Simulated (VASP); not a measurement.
CaBeBC, 4 atoms in the cell. The structure is trigonal, space group P3m1 (No. 156). Conventional cell: a = 3.309 Å, b = 3.309 Å, c = 5.130 Å, α = 90.00°, β = 90.00°, γ = 120.00°. Ca (site symmetry 3m) is surrounded by 3 C at 2.59 Å and 3 B at 2.73 Å. Around Be (site symmetry 3m) lie 3 C at 1.99 Å and 3 B at 2.10 Å. B (site symmetry 3m) is surrounded by 1 C at 1.43 Å. C (site symmetry 3m) is surrounded by 1 B at 1.43 Å. The cell was built by a generator and needn't be a form met in nature.

```yaml
Program: VASP 6.6.1
Task: relaxation of cell and atoms
Functional: AM05
Potentials_or_basis: VASP PAW PBE potentials, release 64 (Ca_sv, Be, B, C)
Cutoff: 600 eV
k_mesh: 7 × 7 × 4
Occupations: fermi-dirac, width 0.05 eV
Spin: no spin polarisation
Further_INCAR_settings: ALGO = Fast; EDIFF = 1e-06; IBRION = 2; EDIFFG = -0.005; NSW = 60; ISIF = 3
```

Potentials or basis: VASP PAW PBE potentials, release 64 (Ca_sv, Be, B, C).

The run is started by

```bash
$ cat potpaw_PBE.64/Ca_sv/POTCAR potpaw_PBE.64/Be/POTCAR potpaw_PBE.64/B/POTCAR potpaw_PBE.64/C/POTCAR > POTCAR
$ mpirun -np 1 vasp_std > vasp.out
```

Hardware: 1 thread of Intel(R) Xeon(R) Platinum 8488C (Sapphire Rapids), on a shared host.

Q: Estimate the wall time of this run.

A: It took 4.1 min on 1 thread of Intel(R) Xeon(R) Platinum 8488C (Sapphire Rapids), with other jobs on the host, peak memory 0.23 GiB. Counts: scf iterations 63, k points 60, ion steps 8.
